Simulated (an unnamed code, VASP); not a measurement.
## Cross-check of As between VASP and the unnamed code

One calculation is typed for both programs; each brings its own data sets. How far apart do they land? The structure shown is the end of the unnamed-code relaxation below.

Method: plane waves, with VASP 6.6.1 beside it; PBE, in the unnamed code.

## (1) Set-up

The cell holds 2 atoms: 2 As. Cell: a = 3.606 Å, b = 3.606 Å, c = 26.580 Å, α = 90.0°, β = 90.0°, γ = 120.0°. Vacuum lies along c.

## (2) the unnamed code: relaxation, PBE

The unnamed code runs on its PAW soft_1 files.

This run makes the geometry at which the two programs are then compared.

File input.yaml:

```yaml
crystal:
  lattice:
    - [3.60623874, 0.0, 0.0]
    - [-1.80311937, 3.1230943609, 0.0]
    - [0.0, 0.0, 26.58]
  atoms:
    - { symbol: As, position: [0.3333333333, 0.6666666667, 0.402383496] }
    - { symbol: As, position: [0.6666666667, 0.3333333333, 0.3500619517] }
  periodic: [true, true, false]
kpoints:
  mp_grid: { grid: [9, 9, 1] }
hamiltonian:
  xc: pbe
  pseudopotentials: { kind: paw, paw: { folder: soft_1 } }
scf:
  occupations: { method: fixed }
output:
  forces: true
  stress: true
  eigenvalues: true
relax:
  adjacent_minimum: "off"
  f_tol: 0.001
  max_steps: 60
  cell: { stress_2d_tol: 0.002 }
```

Started as:

```console
$ dft run input.yaml --threads 4 --pin off --max-ram 16384MiB --backend cpu --events-out ev --progress --plain --runs-dir out
```

Numbers of over 12 decimals in the logs are rounded to 6 here.

The program printed:

```text
Engine: dft, x86_64-unknown-linux-gnu
Pseudopotentials: kind: paw
Pseudopotential: As, paw, valence charge 15, recommended cutoff 420 eV (normal), soft_1/As.paw
Functional definition: PBE
  parameter kappa = 0.804
  parameter beta = 0.066725
  exchange = pbe_x(kappa = kappa, mu = beta*pi^2/3)
  correlation = pbe_c(beta = beta)
Crystal: 2 atoms, lattice volume = 299.361 Å³
Basis set: ecut = 420 eV, 5801 PW (Γ), exchange–correlation on 50×50×360 points (8 copies of the dense FFT grid, shifted against one another)
Bands: 19, of which v1, the nominal top of the filled ones, is band 15 counted from 1 (14 counted from 0)
Symmetry: 12 space group operations
Space group: P-3m1 (ITA 164), of the structure as read, at distance tolerance 6.7e-5 Å
k-points: 12 of 81
Non-local potential: As, projectors of the file, l = 0: 2, l = 1: 2, l = 2: 3, l = 3: 1
PAW form: soft (Blöchl's): semilocal exchange-correlation on the pseudo side does not see the compensation charge
PAW one-centre angular grid: As, 590 points (default); XC on 64 Gauss nodes
Initial density: superposition of atomic densities (neutral atoms: chi_scale 0, normalization atom)
Initial wavefunctions: pseudopotential atomic-orbital guess
Functional: x = pbe(κ = 0.804, μ = 0.219515), c = pbe(β = 0.066725)
iter 1 solved again at ethr=9.52e-4 eV; its pass at ethr=3.10e-3 eV (dr2=2.86e-1 eV) is discarded
SCF iter   1: F=—  HF=-9712.324783 eV  |F-HF|=—  |Δ(HF+E_count)|=         —  Δρ=1.09e-2  dr2=2.88e-1  ethr=9.52e-4  ⟨swp⟩=2.0  Hψ=1432  notcnv=0  defer=20
preconditioner: auto → none  [insulator: Δε(μ)=1.744 eV  Ē_g=9.575 eV  n_scr=14 (ndim 8)  ℏωp=6.8 eV  f_vac=0.786  ε∞_Penn≈1.5]
SCF iter   2: F=—  HF=-9712.283628 eV  |F-HF|=—  |Δ(HF+E_count)|=   4.12e-2  Δρ=5.16e-3  dr2=5.11e-2  ethr=9.52e-4  ⟨swp⟩=2.9  Hψ=308  notcnv=0  defer=22
SCF iter   3: F=—  HF=-9712.280576 eV  |F-HF|=—  |Δ(HF+E_count)|=   3.05e-3  Δρ=8.25e-4  dr2=2.16e-3  ethr=1.70e-4  ⟨swp⟩=3.7  Hψ=452  notcnv=0  defer=21
SCF iter   4: F=—  HF=-9712.279856 eV  |F-HF|=—  |Δ(HF+E_count)|=   7.20e-4  Δρ=2.68e-4  dr2=7.42e-5  ethr=7.19e-6  ⟨swp⟩=3.9  Hψ=501  notcnv=0  defer=22
SCF iter   5: F=—  HF=-9712.279877 eV  |F-HF|=—  |Δ(HF+E_count)|=   2.17e-5  Δρ=4.52e-5  dr2=3.13e-6  ethr=2.47e-7  ⟨swp⟩=3.1  Hψ=348  notcnv=0  defer=23
SCF iter   6: F=—  HF=-9712.279878 eV  |F-HF|=—  |Δ(HF+E_count)|=   3.24e-7  Δρ=6.91e-6  dr2=3.19e-7  ethr=1.04e-8  ⟨swp⟩=4.0  Hψ=484  notcnv=0  defer=23
SCF iter   7: F=-9712.279877 eV  HF=-9712.279878 eV  |F-HF|=7.74e-9  |Δ(HF+E_count)|=   1.85e-7  Δρ=1.32e-6  dr2=1.18e-8  ethr=3.33e-10  ⟨swp⟩=14.8  Hψ=1738  notcnv=0
SCF 1 converged in 7 iterations: F = -9712.279877 eV  dr2 = 1.18e-8
  greatest PAW one-centre occupation: 0.999 electrons in one spin orbital (limit 2), on the As atom at site 1 (counted from 0), in its partial waves of l = 2
relax step   1: F+E_penalty+E_count = -9712.27987750 eV  Δ(F+E_penalty+E_count) = +0.000e0 eV  max|allowed force component| = 1.168e-4 eV/Å  Δτ_max = 0.0000 Å  P = -0.000 N/m  Ω = 299.361 Å³  fix = [c, alpha, beta]  reactions: c -0.000 N/m  (7 SCF iters, dr2 threshold 1.00e-7 eV, accepted)
Initial density: handed on by an earlier stage of this run
Initial wavefunctions: pseudopotential atomic-orbital guess (no wavefunctions were taken with the density)
iter 1 solved again at ethr=1.18e-7 eV; its pass at ethr=3.10e-3 eV (dr2=3.55e-5 eV) is discarded
SCF iter   1: F=—  HF=-9712.279871 eV  |F-HF|=—  |Δ(HF+E_count)|=         —  Δρ=1.48e-6  dr2=1.41e-8  ethr=1.18e-7  ⟨swp⟩=5.7  Hψ=1921  notcnv=0  defer=22
eigensolver tolerance schedule: the retry pair's looser diagonalisation over-reported the residual by 2519.44 of it (diagonalisation noise at 0.11 of the residual, at the tolerance the schedule requests for it); recorded, not acted on — ethr = c·dr2/N_el stays at c = 1.0e-1
preconditioner: auto → none  [insulator: Δε(μ)=1.635 eV  Ē_g=9.432 eV  n_scr=14 (ndim 8)  ℏωp=6.8 eV  f_vac=0.794  ε∞_Penn≈1.5]
SCF iter   2: F=—  HF=-9712.279878 eV  |F-HF|=—  |Δ(HF+E_count)|=   6.72e-6  Δρ=5.71e-7  dr2=7.77e-10  ethr=4.69e-11  ⟨swp⟩=4.6  Hψ=594  notcnv=0  defer=22
SCF iter   3: F=—  HF=-9712.279878 eV  |F-HF|=—  |Δ(HF+E_count)|=  3.31e-10  Δρ=2.85e-7  dr2=1.34e-10  ethr=2.59e-12  ⟨swp⟩=3.6  Hψ=442  notcnv=0  defer=22
SCF iter   4: F=—  HF=-9712.279878 eV  |F-HF|=—  |Δ(HF+E_count)|=  3.02e-10  Δρ=3.78e-8  dr2=3.34e-12  ethr=4.47e-13 (applied; sched 1.00e-12)  ⟨swp⟩=2.5  Hψ=310  notcnv=0  defer=22
SCF iter   5: F=—  HF=-9712.279878 eV  |F-HF|=—  |Δ(HF+E_count)|=  2.36e-11  Δρ=1.17e-8  dr2=2.58e-13  ethr=1.11e-14 (applied; sched 1.00e-12)  ⟨swp⟩=3.0  Hψ=458  notcnv=0  defer=22
SCF iter   6: F=-9712.279878 eV  HF=-9712.279878 eV  |F-HF|=2.36e-11  |Δ(HF+E_count)|=  2.55e-11  Δρ=1.18e-9  dr2=5.61e-15  ethr=1.00e-12  ⟨swp⟩=16.5  Hψ=1709  notcnv=0
SCF 2 converged in 6 iterations: F = -9712.279878 eV  dr2 = 5.61e-15
relax step   2: F+E_penalty+E_count = -9712.27987750 eV  Δ(F+E_penalty+E_count) = -5.652e-9 eV  max|allowed force component| = 4.804e-5 eV/Å  Δτ_max = 0.0000 Å  P = -0.000 N/m  Ω = 299.361 Å³  fix = [c, alpha, beta]  reactions: c -0.000 N/m  stress off target by 2.47e-4 N/m on what of the cell is left free  SCF on the basis re-selected at this cell (its energy is not comparable with the rows above)  (6 SCF iters)
basis re-selected at this cell: Δ(F+E_penalty+E_count) = -5.652e-9 eV, ΔP = -0.000 N/m vs the last step (what re-selecting the basis moved, of the pressure what is left beyond the Pulay correction that the steps carried, after the strain that the cell walked since its last selection, with what the two solves' SCF thresholds leave and, on support functions, any second-order correction that the steps lacked; it is no m [...]
SCF converged after 6 iterations
Free energy (F): -9712.279878 eV
Harris-Foulkes:  -9712.279878 eV  (|F-HF|=2.36e-11)
Internal energy: -9712.279878 eV  (E = F + TS)
E sigma→0 (E₀):  -9712.279878 eV
Fermi energy:    -5.368400 eV
--- Per-component energies (eV) ---
  E_band       = -914.413958
  E_kinetic    = 192.144135
  E_local      = -45107.437437  (includes V_loc(G=0)·N_el)
  E_nonlocal   = -785.986603
  E_hartree    = 22578.472499
  E_xc         = -139.488429
  E_vxc        = -145.560885  (∫ρ·V_xc dr)
  E_paw        = -4026.744404  (= ΣΔE_a)
  E_vpaw       = -224.518152  (= ΣTr[D̂ρ^β])
  E_aug_tail   = -0.000014  (compensation charges beyond the density's cutoff)
  E_ewald      = 17576.760375
  E_smearing   = -0.000000  (= −TS)
  E_closure    = -0.000000  (closes the sum)
  Σ components = -9712.279878   (vs F -9712.279878, Δ=0.00e0)
--- Forces (eV/Å), atoms counted from 1 ---
  atom   1  As     0.00000000    -0.00000000    -0.00004804
  atom   2  As     0.00000000     0.00000000     0.00004804
  max |Σ_I F_I| component: 0.00e0 eV/Å
--- 2D stress c σ (N/m, compression-positive) ---
       -0.000247      -0.000000      -0.000000
       -0.000000      -0.000247       0.000000
        0.000000       0.000000       0.000000
  P = ½ c Tr σ = -0.0002 N/m
--- Band table (eV; the first three rows and the last of 12) ---
  k-point 0: bands = [... 11 lower, -12.5337, -5.9029, -5.3684, -5.3684, -3.4132, -1.8660, -1.8660, -0.5145]
  k-point 1: bands = [... 11 lower, -12.5179, -6.7002, -5.8293, -5.7107, -2.7664, -1.8207, -1.5226, -0.2850]
  k-point 2: bands = [... 11 lower, -12.6286, -8.2849, -6.3569, -5.7479, -3.4834, -1.0187 (-1.0187°), -1.0175, 0.1683]
  k-point 11: bands = [... 11 lower, -15.2908, -9.7081, -7.3426, -7.3426, -3.3397, -0.7827, -0.7827, 2.7362]
  ° read free of the cell's end (the report's vacuum.weakly_bound_levels)
--- Relaxed structure (1 steps of the walk, 1 accepted, 1 SCFs on fresh bases) ---
  F+E_penalty+E_count = -9712.27987750 eV   max|allowed force component| = 4.804e-5 eV/Å   (the final SCF, on the basis selected at the relaxed cell)
  cell:  # Å, volume = 299.3605 Å³
    - [3.606239, 0.0, 0.0]
    - [-1.803119, 3.123094, 0.0]
    - [0.0, 0.0, 26.58]
  atoms:
    - { symbol: As, position: [0.333333, 0.666667, 0.402383496] }
    - { symbol: As, position: [0.666667, 0.333333, 0.3500619517] }
```

Elapsed: 2.1 s, on 4 threads of Intel Xeon Platinum 8488C (Sapphire Rapids), shared host; peak memory 0.63 GiB.

## (3) VASP: single point, PBE, pair 1

The same cell, functional and mesh now go to VASP, with its own data sets.

Lines of VASP's logs that name or quote its potential files are left out.

File INCAR:

```
SYSTEM = As
PREC = Accurate
ENCUT = 400
EDIFF = 1E-06
NELM = 120
ISMEAR = 0
SIGMA = 0.01
LREAL = .FALSE.
ALGO = Normal
GGA = PE
NBANDS = 11
LORBIT = 11
LWAVE = .FALSE.
LCHARG = .FALSE.
ISIF = 2
LDIPOL = .TRUE.
IDIPOL = 3
DIPOL = 0.5 0.5 0.376
LVHAR = .TRUE.
LASPH = .TRUE.
GGA_COMPAT = .FALSE.
EFERMI = MIDGAP
NELMDL = -8
KPAR = 2
```

File POSCAR:

```
As
1.0
    3.6062387400      0.0000000000      0.0000000000
   -1.8031193700      3.1230943609      0.0000000000
    0.0000000000      0.0000000000     26.5800000000
As
2
Direct
    0.3333333333      0.6666666667      0.4023834960
    0.6666666667      0.3333333333      0.3500619517
```

File KPOINTS:

```
Automatic mesh
0
Gamma
9 9 1
0 0 0
```

Potentials, in the order of the species: As (PBE family, release 64).

Started as:

```console
$ mpirun -np 2 vasp_std
```

The program printed:

```text
[banner, memory and clock lines left out]
running    2 mpi-ranks, on    1 nodes
 distrk:  each k-point on    1 cores,    2 groups
 distr:  one band on    1 cores,    1 groups

 POSCAR found type information on POSCAR As
 POSCAR found :  1 types and       2 ions
 LDA part: xc-table for (Slater+PW92), standard interpolation
 POSCAR, INCAR and KPOINTS ok, starting setup
 FFT: planning ... GRIDC
 FFT: planning ... GRID_SOFT
 FFT: planning ... GRID
 WAVECAR not read
 entering main loop
       N       E                     dE             d eps       ncg     rms          rms(c)
DAV:   1     0.595222615214E+02    0.59522E+02   -0.23995E+03   264   0.462E+02
DAV:   2    -0.265643614998E+01   -0.62179E+02   -0.55933E+02   413   0.888E+01
DAV:   3    -0.932052603073E+01   -0.66641E+01   -0.66494E+01   402   0.393E+01
DAV:   4    -0.939130069478E+01   -0.70775E-01   -0.70758E-01   344   0.481E+00
DAV:   5    -0.939186209283E+01   -0.56140E-03   -0.56139E-03   387   0.435E-01
DAV:   6    -0.939186351967E+01   -0.14268E-05   -0.14269E-05   376   0.212E-02
DAV:   7    -0.939186353414E+01   -0.14473E-07   -0.14458E-07   403   0.187E-03
DAV:   8    -0.939186353413E+01    0.13188E-10   -0.35472E-10   324   0.920E-05    0.327E+00
DAV:   9    -0.935297926366E+01    0.38884E-01   -0.19314E-02   303   0.723E-01    0.195E+00
DAV:  10    -0.933089305200E+01    0.22086E-01   -0.41874E-02   322   0.107E+00    0.121E-01
DAV:  11    -0.933093571050E+01   -0.42658E-04   -0.13504E-03   346   0.191E-01    0.421E-02
DAV:  12    -0.933079004162E+01    0.14567E-03   -0.20683E-04   364   0.793E-02    0.212E-02
DAV:  13    -0.933077375481E+01    0.16287E-04   -0.58944E-05   337   0.318E-02    0.878E-03
DAV:  14    -0.933079123943E+01   -0.17485E-04   -0.11940E-05   351   0.141E-02    0.626E-03
DAV:  15    -0.933090677462E+01   -0.11554E-03   -0.49403E-05   307   0.233E-02    0.288E-03
DAV:  16    -0.933094309172E+01   -0.36317E-04   -0.21823E-06   400   0.630E-03    0.154E-03
DAV:  17    -0.933097709506E+01   -0.34003E-04   -0.15156E-06   353   0.435E-03    0.981E-04
DAV:  18    -0.933098753354E+01   -0.10438E-04   -0.18469E-07   384   0.119E-03    0.456E-04
DAV:  19    -0.933099857114E+01   -0.11038E-04   -0.57146E-07   345   0.189E-03    0.422E-04
DAV:  20    -0.933100538134E+01   -0.68102E-05   -0.26600E-07   312   0.111E-03    0.387E-04
DAV:  21    -0.933100590814E+01   -0.52680E-06   -0.34010E-09   285   0.186E-04
   1 F= -.93310059E+01 E0= -.93310059E+01  d E =0.000000E+00
```

(Part 1 of 2 ends here.)

[Lines on the potential files, build, host, timing and source positions are cut from VASP's logs without a mark.]

[Logs are printed without paths, hosts, clocks, repeated set-up lines and the standing remarks that a program may print on its own settings, such as how far it seeks lower states.]

[Hosts, paths, dates, database ids (printed as entryN), source tags and the programs' standing remarks are cut or masked in the printed files.]

[VASP runs that did not converge can be left out without a line of their own.]
